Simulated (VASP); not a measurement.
VASP runs on Lu (hcp) share one base input (PBE GGA, plane waves, VASP's PBE PAW potentials (set 64)) and change the settings named in each case.

**KPOINTS**
```
Regular mesh
0
Gamma
 11 11 6
```

POSCAR:
```
Lu
1
    1.7201710000    -3.0037420000     0.0000000000
    1.7201710000     3.0037420000     0.0000000000
    0.0000000000     0.0000000000     5.4228580000
Lu
2
Direct
  0.3333330000   0.6666670000   0.2500000000
  0.6927990000   0.3594650000   0.7500000000
```

**INCAR**
```
ALGO  =  Normal
ISIF  =  2
PREC  =  Accurate
LASPH  =  .True.
NELM  =  100   ! most electronic steps
GGA  =  PE
LREAL  =  .False.
ENCUT  =  400
ISMEAR  =  1   ! Methfessel-Paxton
EDIFF  =  1E-6   ! SCF stop (eV)
SYSTEM  =  Lu
LCHARG  =  .False.
SIGMA  =  0.1   ! width (eV)
LMAXMIX  =  6   ! l cut-off of mixed one-centre charges
LWAVE  =  .False.
```

POTCAR, in this order: Lu_3 (PBE.64 set). Program: vasp_std.

```csv
change,E(σ→0) (eV/atom),pressure (GPa),largest force (eV/Å),−TS (eV)
base run,-4.4417,2.40,0.157,0.0024
"ISMEAR = -1, SIGMA = 0.2",-4.4485,2.97,0.146,-0.3617
"ISMEAR = 0, SIGMA = 0.2",-4.4403,2.56,0.144,-0.0650
"ISMEAR = 2, SIGMA = 0.3",-4.4397,2.46,0.141,0.0006
"ISMEAR = -1, SIGMA = 0.3",-4.4610,3.41,0.142,-0.7397
SIGMA = 0.05,-4.4417,2.43,0.159,0.0004
SIGMA = 0.2,-4.4405,2.43,0.146,0.0014
"ISMEAR = -5, SIGMA removed",-4.4398,2.52,0.136,0.0000
"ISMEAR = -4, SIGMA removed",-4.4200,2.68,0.137,0.0000
```

Left out are runs that ran out of time, are held back, or changed the cell or the kind of run, fixed moments of cells without a moment, rows past the twelfth, gaps on odd meshes, pressures of charged cells and columns that move by less than the noise.

The compound is Lu in the hcp structure. The cell was not relaxed at this level, it is distorted from the ideal structure.
